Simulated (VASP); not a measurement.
Level of theory: PBEsol GGA, VASP's PBE PAW potentials (set 64) (plane waves; VASP).

VASP ran on this input.

KPOINTS:
```
Automatic mesh
0
Gamma
14 14 14
0 0 0
```

File POSCAR:
```
NbC
1
    0.0000000000     2.2127132999     2.2127132999
    2.2127132999     0.0000000000     2.2127132999
    2.2127132999     2.2127132999     0.0000000000
Nb C
1 1
Direct
  0.0000000000   0.0000000000   0.0000000000
  0.5000000000   0.5000000000   0.5000000000
```

INCAR:
```
! general
SYSTEM   =  NbC
PREC     =  Accurate
ENCUT    =  620   ! plane-wave cut-off (eV)
LREAL    =  .FALSE.
LASPH    =  .TRUE.   ! aspherical one-centre terms

! electronic loop
EDIFF    =  1E-6   ! SCF stop (eV)
NELM     =  100   ! most electronic steps
ALGO     =  Normal   ! blocked Davidson
LMAXMIX  =  4   ! l cut-off of mixed one-centre charges

! smearing
ISMEAR   =  1   ! Methfessel-Paxton
SIGMA    =  0.1

! functional
GGA      =  PS   ! PBEsol

! ions
IBRION   =  2   ! conjugate gradients
NSW      =  40   ! most ionic steps
ISIF     =  3   ! ions, shape and volume
EDIFFG   =  -0.02   ! ionic stop
PSTRESS  =  50   ! kbar

! output
LWAVE    =  .FALSE.
LCHARG   =  .FALSE.
```

POTCAR, in this order: Nb_sv C (PBE.64 set). Program: vasp_std.

Output of the run:

**OUTCAR**
```
 ion  position               nearest neighbor table
   1  0.000  0.000  0.000-   2 2.21   2 2.21   2 2.21   2 2.21   2 2.21   2 2.21
   2  0.500  0.500  0.500-   1 2.21   1 2.21   1 2.21   1 2.21   1 2.21   1 2.21
  LATTYP: Found a face centered cubic cell.
 ALAT       =     4.4254265998
 Subroutine PRICEL returns:
 Original cell was already a primitive cell.
 Subroutine GETGRP returns: Found 48 space group operations
The static configuration has the point symmetry O_h .
The dynamic configuration has the point symmetry O_h .
 Subroutine INISYM returns: Found 48 space group operations
 Subroutine IBZKPT returns following result:
 Found    104 irreducible k-points:

 Following reciprocal coordinates:
            Coordinates               Weight
  0.000000  0.000000  0.000000      1.000000
  0.071429  0.000000  0.000000      8.000000
  0.142857  0.000000  0.000000      8.000000
  0.214286  0.000000  0.000000      8.000000
  0.285714  0.000000  0.000000      8.000000
  0.357143  0.000000  0.000000      8.000000
  0.428571  0.000000  0.000000      8.000000
  0.500000  0.000000  0.000000      4.000000
  0.071429  0.071429  0.000000      6.000000
  0.142857  0.071429  0.000000     24.000000
  0.214286  0.071429  0.000000     24.000000
  0.285714  0.071429  0.000000     24.000000
  0.357143  0.071429  0.000000     24.000000
  0.428571  0.071429  0.000000     24.000000
  0.500000  0.071429  0.000000     24.000000
 -0.428571  0.071429  0.000000     24.000000
 -0.357143  0.071429  0.000000     24.000000
 -0.285714  0.071429  0.000000     24.000000
 -0.214286  0.071429  0.000000     24.000000
 -0.142857  0.071429  0.000000     24.000000
 -0.071429  0.071429  0.000000     12.000000
  0.142857  0.142857  0.000000      6.000000
  0.214286  0.142857  0.000000     24.000000
  0.285714  0.142857  0.000000     24.000000
...
```

**OSZICAR**
```
       N       E                     dE             d eps       ncg     rms          rms(c)
DAV:   1     0.170563290345E+03    0.17056E+03   -0.10274E+04  2496   0.163E+03
DAV:   2    -0.136517853754E+02   -0.18422E+03   -0.17675E+03  2748   0.535E+02
DAV:   3    -0.247121718846E+02   -0.11060E+02   -0.10439E+02  3612   0.106E+02
DAV:   4    -0.253959191116E+02   -0.68375E+00   -0.67849E+00  3856   0.262E+01
DAV:   5    -0.254271821657E+02   -0.31263E-01   -0.31266E-01  3772   0.449E+00    0.135E+01
DAV:   6    -0.219685247166E+02    0.34587E+01   -0.17420E+01  3912   0.379E+01    0.397E+00
DAV:   7    -0.218640935899E+02    0.10443E+00   -0.60728E-01  3356   0.862E+00    0.243E+00
DAV:   8    -0.218565845754E+02    0.75090E-02   -0.12127E-01  3036   0.346E+00    0.508E-01
DAV:   9    -0.218545165350E+02    0.20680E-02   -0.27253E-02  3672   0.117E+00    0.315E-01
DAV:  10    -0.218545260832E+02   -0.95482E-05   -0.14780E-03  3352   0.489E-01    0.976E-02
DAV:  11    -0.218544386165E+02    0.87467E-04   -0.63139E-04  3664   0.197E-01    0.280E-02
DAV:  12    -0.218544383821E+02    0.23440E-06   -0.33543E-05  3900   0.871E-02    0.763E-03
DAV:  13    -0.218544373703E+02    0.10118E-05   -0.41455E-06  3468   0.203E-02    0.259E-03
DAV:  14    -0.218544375308E+02   -0.16045E-06   -0.36612E-07  1632   0.116E-02
   1 F= -.21178254E+02 E0= -.21177950E+02  d E =-.211783E+02
```

### OUTCAR
```
------------------------ aborting loop because EDIFF is reached ----------------------------------------
  FORCE on cell =-STRESS in cart. coord.  units (eV):
  Direction    XX          YY          ZZ          XY          YZ          ZX
  --------------------------------------------------------------------------------------
  Total        0.6702350      0.6702350      0.6702350     -0.0000000      0.0000000      0.0000000
  in kB       49.5601108     49.5601108     49.5601108     -0.0000000      0.0000000      0.0000000
  external PRESSURE =      -0.4398892 kB  Pullay stress =      50.0000000 kB
  volume of cell :       21.67
      direct lattice vectors                 reciprocal lattice vectors
     0.000000000  2.212713300  2.212713300    -0.225966916  0.225966916  0.225966916
     2.212713300  0.000000000  2.212713300     0.225966916 -0.225966916  0.225966916
     2.212713300  2.212713300  0.000000000     0.225966916  0.225966916 -0.225966916
  FREE ENERGIE OF THE ION-ELECTRON SYSTEM (eV)
  ---------------------------------------------------
  free  energy   TOTEN  =       -21.8544375308 eV

  energy  without entropy=      -21.8535257012  energy(sigma->0) =      -21.85413359
  enthalpy is  TOTEN    =       -21.1782535834 eV   P V=        0.6761839474

 reached required accuracy - stopping structural energy minimisation
```
(Selected blocks of OUTCAR.)

The compound is NbC in the rock salt structure. It was relaxed first under an external pressure of 5 GPa. The electron count is odd and the run is not spin-polarised, which forces a metal.
